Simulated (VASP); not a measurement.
Here is the system:

```xyz
17
Lattice="4.9845 0.0000 0.0000 2.4923 4.3167 0.0000 0.0000 0.0000 19.8990" Properties=species:S:1:pos:R:3 pbc="T T T"
Co     4.9845     1.4383     6.9636
Co     2.4923     1.4389     6.9556
Co     6.2312     3.5976     6.9636
Co     3.7379     3.5976     6.9636
Co     0.0000     0.0000     8.9057
Co     4.9845     4.3143     8.9178
Co     6.2285     2.1596     8.9178
Co     3.7405     2.1596     8.9178
Co     4.9845     1.4287    11.0290
Co     2.4923     1.4389    11.0239
Co     6.2395     3.6024    11.0290
Co     3.7295     3.6024    11.0290
Co     0.0000     0.0000    12.8919
Co     2.4923     0.0068    13.0002
Co     1.2520     2.1550    13.0002
Co     3.7325     2.1550    13.0002
Si     0.0000     0.0000    14.9995
```
Starting moments (μB, in the order of the record's atoms Co Co Co Co Co Co Co Co Co Co Co Co Co Co Co Co Si): 1.8 1.8 1.8 1.8 1.8 1.8 1.8 1.8 1.8 1.8 1.8 1.8 1.8 1.8 1.8 1.8 0.0.

Level of theory: PBE GGA, VASP's PBE PAW potentials (set 64) (plane waves; VASP 6.6.1). Numerical set-up: PREC = Normal, EDIFF = 1E-5, 400 eV cut-off, 6×6×1 Γ-centred mesh, first-order Methfessel-Paxton smearing of 0.10 eV, potentials Co Si.

Task: The ions are relaxed. Give the cell that the relaxation ends in.

Result: 
```xyz
17
Lattice="4.9845 0.0000 0.0000 2.4923 4.3167 0.0000 0.0000 0.0000 19.8990" Properties=species:S:1:pos:R:3 pbc="T T T"
Co     4.9845     1.4378     6.9921
Co     2.4923     1.4389     6.9800
Co     6.2316     3.5978     6.9921
Co     3.7375     3.5978     6.9921
Co     0.0000     0.0000     8.9433
Co     2.4923     0.0077     8.9333
Co     1.2528     2.1545     8.9333
Co     3.7317     2.1545     8.9333
Co     4.9845     1.4617    10.9892
Co     2.4923     1.4389    11.0501
Co     6.2109     3.5859    10.9892
Co     3.7582     3.5859    10.9892
Co     0.0000     0.0000    12.8008
Co     4.9845     4.3124    13.0335
Co     6.2269     2.1605    13.0335
Co     3.7421     2.1605    13.0335
Si     0.0000     0.0000    14.8900
``` The cell ends with 26.68 μB, on the sites 1.78 1.77 1.78 1.78 1.73 1.70 1.70 1.70 1.65 1.75 1.65 1.65 1.10 1.78 1.78 1.78 -0.09 μB.

Task: How much energy does the relaxation gain?

Result: The energy (σ→0) changes by -3.7 meV/atom, in 11 ionic steps.

The cell is a thin slab with vacuum, built from Co (hcp): (001) face, Si adsorbed on top of a Co atom. The symmetry of the start holds Si above that atom, so the relaxed cell need not be the most stable adsorption site.
